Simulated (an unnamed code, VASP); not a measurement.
## CuSi in VASP and in the unnamed code

```xyz
2
Lattice="0.0000 2.4340 2.4340 2.4340 0.0000 2.4340 2.4340 2.4340 0.0000" Properties=species:S:1:pos:R:3 pbc="T T T"
Si    0.0000    0.0000    0.0000
Cu    1.2170    1.2170    1.2170
```

Change from the starting cell: species swapped into the ZnS type (F-43m, No. 216).

Alike in both runs: task relaxation of cell and atoms; functional PBE; k mesh 6 × 6 × 6; occupations gaussian, width 0.1 eV; no spin polarisation.

|  | VASP | unnamed code |
| --- | --- | --- |
| version | VASP 6.6.1 | unnamed code |
| potentials or method | VASP PAW PBE potentials, release 64 (Si, Cu) | scalar-relativistic, plane waves, PAW |
| plane-wave cutoff (eV) | 600 | 420 |
| valence electrons in the cell | 15 | 23 |

VASP gave:

```
gap on the k mesh at the Fermi level, each at its own relaxed structure (eV) : none
relaxed volume (Å³/atom)                                                     : 18.85
relaxed cell length with the largest relative difference (Å)                 : 3.764
energy change over the relaxation (meV/atom)                                 : -392
```

**Question.** Which values does the unnamed code return?

**Answer.** gap on the k mesh at the Fermi level, each at its own relaxed structure (eV): none; relaxed volume (Å³/atom): 18.83; relaxed cell length with the largest relative difference (Å): 3.762; energy change over the relaxation (meV/atom): -387.

A gap of «none» marks a metal or a gap that the smearing closes. The two sets of potentials don't hold the same shells in valence.

Caveats: the k mesh is coarse (spacing up to 0.37 Å⁻¹), so the values aren't converged; the volume moved by over 15 % (VASP).

Time and hardware:

- unnamed code: 5.9 s of wall time on 1 thread of an Intel Xeon 6975P-C (Granite Rapids), started by `dft run input.yaml --threads 1 --pin off --max-ram 2560MiB --backend cpu --events-out ev --progress --plain --runs-dir out`.

Each run was timed once on a host shared with other jobs, which can slow it. The unnamed code's time covers its whole relaxation, of 8 steps. The unnamed code was a development build.
